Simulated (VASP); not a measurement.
Data:

```xyz
6
Lattice="0.0000 3.6542 3.6542 3.6542 0.0000 3.6542 3.6542 3.6542 0.0000" Properties=species:S:1:pos:R:3 pbc="T T T"
Nd     0.0000     0.0000     0.0000
Nd     1.8271     1.8271     1.8271
Co     4.5677     4.5677     4.5677
Co     4.5677     2.7406     2.7406
Co     2.7406     2.7406     4.5677
Co     2.7406     4.5677     2.7406
```
Starting moments (μB, in the order of the record's atoms Nd Nd Co Co Co Co): -0.4 -0.4 1.4 1.4 1.4 1.4.

All values below come from r2SCAN meta-GGA, VASP's PBE PAW potentials (set 64) (plane waves; VASP). Run with 400 eV cut-off, 8×8×8 Γ-centred mesh, tetrahedra with Blöchl corrections, potentials Nd_3 Co.

The 4f electrons are frozen in the core of the lanthanide potential, so 4f levels, which can set the real gap, and their magnetism are missing.

Question: Tabulate the total density of states (states/eV per cell) against energy (eV; zero at the valence-band maximum or, without a gap, the Fermi level).

Answer: 
```
E (eV) | DOS (states/eV)
    -9.98 |  0.00
    -9.79 |  0.00
    -9.60 |  0.00
    -9.51 |  0.00
    -9.32 |  0.00
    -9.13 |  0.00
    -8.94 |  0.00
    -8.75 |  0.00
    -8.66 |  0.00
    -8.47 |  0.00
    -8.28 |  0.00
    -8.09 |  0.00
    -7.90 |  0.00
    -7.81 |  0.00
    -7.62 |  0.00
    -7.43 |  0.00
    -7.24 |  0.00
    -7.05 |  0.06
    -6.96 |  0.08
    -6.77 |  0.12
    -6.58 |  0.21
    -6.39 |  0.30
    -6.20 | # 0.39
    -6.11 | # 0.44
    -5.92 | # 0.55
    -5.73 | # 0.69
    -5.54 | # 0.86
    -5.35 | ## 1.27
    -5.25 | ## 1.60
    -5.07 | ### 2.21
    -4.88 | ### 1.71
    -4.69 | ## 1.50
    -4.50 | ## 1.49
    -4.40 | ### 2.13
    -4.21 | ##### 3.11
    -4.02 | ###### 3.86
    -3.83 | ##### 3.52
    -3.65 | ######## 5.24
    -3.55 | ######### 5.57
    -3.36 | ######## 5.53
    -3.17 | ########## 6.50
    -2.98 | ########################### 17.4
    -2.89 | ##################### 13.8
    -2.70 | ################# 11.2
    -2.51 | ############## 9.26
    -2.32 | ################# 11.0
    -2.13 | ################ 10.4
    -2.04 | ####################### 14.9
    -1.85 | ################## 11.9
    -1.66 | ################# 11.1
    -1.47 | ############################## 19.6
    -1.28 | ############### 9.56
    -1.19 | ################ 10.4
    -1.00 | ############## 8.93
    -0.81 | ######### 5.76
    -0.62 | ########## 6.67
    -0.43 | ############ 7.90
    -0.34 | ########### 7.46
    -0.15 | ############ 7.66
     0.04 | ########## 6.26
     0.23 | ### 1.82
     0.42 | ### 1.83
     0.51 | ### 2.22
     0.70 | ########## 6.61
     0.89 | ################# 11.4
     1.08 | ################ 10.6
     1.27 | ###### 4.08
     1.36 | ###### 4.20
     1.55 | ###### 3.69
     1.74 | ######### 5.83
     1.93 | ########## 6.33
     2.12 | ######## 5.24
     2.22 | ########## 6.42
```
The run held only 36 bands, so the table stops where they run out, and its topmost rows may already lack some empty states.

Within 2 eV below the Fermi level the largest weight inside VASP's projection spheres is Co d.

The structure comes from a measured NdCo2 entry (Fd-3m) of the Crystallography Open Database, whose conditions weren't checked. It was relaxed first.
